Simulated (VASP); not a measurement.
```yaml
crystal:
  lattice:
    - [0.00000, 3.11565, 3.11565]
    - [3.11565, 0.00000, 3.11565]
    - [3.11565, 3.11565, 0.00000]
  atoms:
    - { symbol: Hg, position: [0.00000, 0.00000, 0.00000] }
    - { symbol: Se, position: [0.25000, 0.25000, 0.25000] }
```

Computed with PBE GGA with D3 dispersion (zero damping), VASP's PBE PAW potentials (set 64) (plane waves; VASP 6.6.1). Numerical set-up: 520 eV cut-off, 10×10×10 Γ-centred mesh, first-order Methfessel-Paxton smearing of 0.10 eV, potentials Hg Se.

Task: Give the stress tensor in GPa (positive for a compressed cell).

Result: 
```
-1.33   0.00   0.00
 0.00  -1.33   0.00
 0.00   0.00  -1.33
```
The pressure is its mean diagonal, -1.33 GPa.

The compound is HgSe in the zinc blende structure. This cell is one point of a volume scan, at 1.03 of the reference volume.
